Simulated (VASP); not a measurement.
All values below come from vdW-DF2, VASP's PBE PAW potentials (set 64) (plane waves; VASP).

VASP ran on this input.

File KPOINTS:
```
k-points along high-symmetry lines
10
Line-mode
Reciprocal
  0.000000   0.000000   0.000000 ! GAMMA
 -0.000000   0.500000   0.000000 ! M

 -0.000000   0.500000   0.000000 ! M
 -0.333333   0.666667   0.000000 ! K

 -0.333333   0.666667   0.000000 ! K
  0.000000   0.000000   0.000000 ! GAMMA

  0.000000   0.000000   0.000000 ! GAMMA
  0.000000   0.000000   0.500000 ! A

  0.000000   0.000000   0.500000 ! A
 -0.000000   0.500000   0.500000 ! L

 -0.000000   0.500000   0.500000 ! L
 -0.333333   0.666667   0.500000 ! H

 -0.333333   0.666667   0.500000 ! H
  0.000000   0.000000   0.500000 ! A

 -0.000000   0.500000   0.500000 ! L
 -0.000000   0.500000   0.000000 ! M

 -0.333333   0.666667   0.500000 ! H
 -0.333333   0.666667   0.000000 ! K
```

**INCAR**
```
SYSTEM = HfB2
PREC = Accurate; ENCUT = 520; LREAL = F
LASPH = T; ICHARG = 11
EDIFF = 1E-7; NELM = 100; ALGO = Normal
LMAXMIX = 6
ISMEAR = 0; SIGMA = 0.05
GGA = ML; LUSE_VDW = T; AGGAC = 0.0
ZAB_VDW = -1.8867
LWAVE = F; LCHARG = F; LORBIT = 11
```

POSCAR:
```
HfB2
3.1556290
  0.4999999422  -0.8660253783   0.0000000000
  0.4999999422   0.8660253783   0.0000000000
  0.0000000000   0.0000000000   1.1346255591
Hf B
1 2
Direct
  0.0000000000   0.0000000000   0.0000000000
  0.3333330000   0.6666670000   0.5000000000
  0.6666670000   0.3333330000   0.5000000000
```

POTCAR, in this order: Hf_pv B (PBE.64 set). Program: vasp_std. Read from the step before: CHGCAR.

The resulting files:

File OSZICAR:
```
       N       E                     dE             d eps       ncg     rms          rms(c)
DAV:   1     0.369525927105E+02    0.36953E+02   -0.85434E+03  2160   0.126E+03
DAV:   2    -0.174088622444E+02   -0.54361E+02   -0.50723E+02  2808   0.235E+02
DAV:   3    -0.192022476526E+02   -0.17934E+01   -0.17591E+01  2820   0.319E+01
DAV:   4    -0.192258087620E+02   -0.23561E-01   -0.23337E-01  2652   0.367E+00
DAV:   5    -0.192261800413E+02   -0.37128E-03   -0.37046E-03  2724   0.371E-01
DAV:   6    -0.192261908427E+02   -0.10801E-04   -0.10795E-04  2660   0.514E-02
DAV:   7    -0.192261911639E+02   -0.32119E-06   -0.32204E-06  2752   0.705E-03
DAV:   8    -0.192261911779E+02   -0.13993E-07   -0.13837E-07  2000   0.110E-03
   1 F= -.19226191E+02 E0= -.19224999E+02  d E =-.238370E-02
```

OUTCAR:
```
 val. band max:        7.6947034875   @ k =  -0.1111   0.5556   0.0000

 cond. band min:       8.0713735276   @ k =  -0.0000   0.0000   0.5000



 k-point     1 :       0.0000    0.0000    0.0000
  band No.  band energies     occupation
      1     -23.4452      2.00000
      2     -22.9546      2.00000
      3     -22.9546      2.00000
      4      -5.9538      2.00000
      5       4.5127      2.00000
      6       4.5367      2.00000
      7       4.7633      2.00000
      8       4.7633      2.00000
      9      11.2853      0.00000
     10      11.2853      0.00000
     11      11.5667      0.00000
     12      11.5667      0.00000

 k-point     2 :       0.0000    0.0556    0.0000
  band No.  band energies     occupation
      1     -23.4417      2.00000
      2     -22.9769      2.00000
      3     -22.9596      2.00000
      4      -5.8896      2.00000
      5       4.4623      2.00000
      6       4.5648      2.00000
      7       4.6126      2.00000
      8       4.7553      2.00000
      9      11.1326      0.00000
     10      11.2407      0.00000
     11      11.3153      0.00000
     12      11.3658      0.00000

 k-point     3 :       0.0000    0.1111    0.0000
  band No.  band energies     occupation
      1     -23.4314      2.00000
      2     -23.0405      2.00000
      3     -22.9739      2.00000
      4      -5.6999      2.00000
      5       4.0463      2.00000
      6       4.3256      2.00000
      7       4.7258      2.00000
      8       4.8135      2.00000
      9      10.3974      0.00000
     10      11.0218      0.00000
     11      11.1157      0.00000
     12      11.5385      0.00000

 k-point     4 :       0.0000    0.1667    0.0000
  band No.  band energies     occupation
      1     -23.4157      2.00000
      2     -23.1365      2.00000
      3     -22.9956      2.00000
      4      -5.3929      2.00000
      5       3.3270      2.00000
      6       4.1364      2.00000
      7       4.6635      2.00000
...
```

The density is held fixed in this step, so its total energy and stress have no physical meaning. Unless said otherwise, spin-orbit coupling is left out, though it shifts the bands of the heavy elements here.

The compound is HfB2 in the AlB2 type structure. It was relaxed first. HfB2 is a metal: the band maximum and minimum in OUTCAR are taken only over the sampled points of the path, so the space between them is not a band gap.
